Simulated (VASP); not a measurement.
Li$_{2}$Se (antifluorite): the bulk modulus from VASP (plane waves, PAW) at several levels of theory. Static lattice, third-order Birch-Murnaghan fit over five volumes.

| level | bulk modulus (GPa) |
|---|---|
| LDA | 38.4 |
| PBE | 33.7 |
| PBEsol | 35.2 |
| RPBE | 31.6 |
| AM05 | 33.2 |
| PBE-D3(BJ) | 38.9 |
| PBE-D4 | 36.3 |
| optB88-vdW | 34.5 |
| rev-vdW-DF2 | 34.4 |
| revTPSS | 35.8 |
| SCAN | 36.0 |
| r2SCAN | 35.2 |
| r2SCAN+rVV10 | 36.5 |

The cell of the LDA run:

```cif
data_Li2Se
_chemical_formula_sum 'Li2 Se1'
_space_group_name_H-M_alt 'P 1'
_space_group_IT_number 1
_cell_length_a 4.14020
_cell_length_b 4.14020
_cell_length_c 4.14020
_cell_angle_alpha 60.000
_cell_angle_beta 60.000
_cell_angle_gamma 60.000
loop_
_space_group_symop_operation_xyz
  'x, y, z'
loop_
_atom_site_label
_atom_site_type_symbol
_atom_site_fract_x
_atom_site_fract_y
_atom_site_fract_z
_atom_site_occupancy
Li1 Li 0.25000 0.25000 0.25000 1
Li2 Li 0.75000 0.75000 0.75000 1
Se1 Se 0.00000 0.00000 0.00000 1
```

Only levels that ran to the end are used. Left out are those held back, those with too coarse a band path, GW runs whose mesh misses a band edge, hybrids' fits of cells that aren't cubic and levels without matching references; a question may draw on a part of the rest.

The compound is Li2Se in the antifluorite structure.
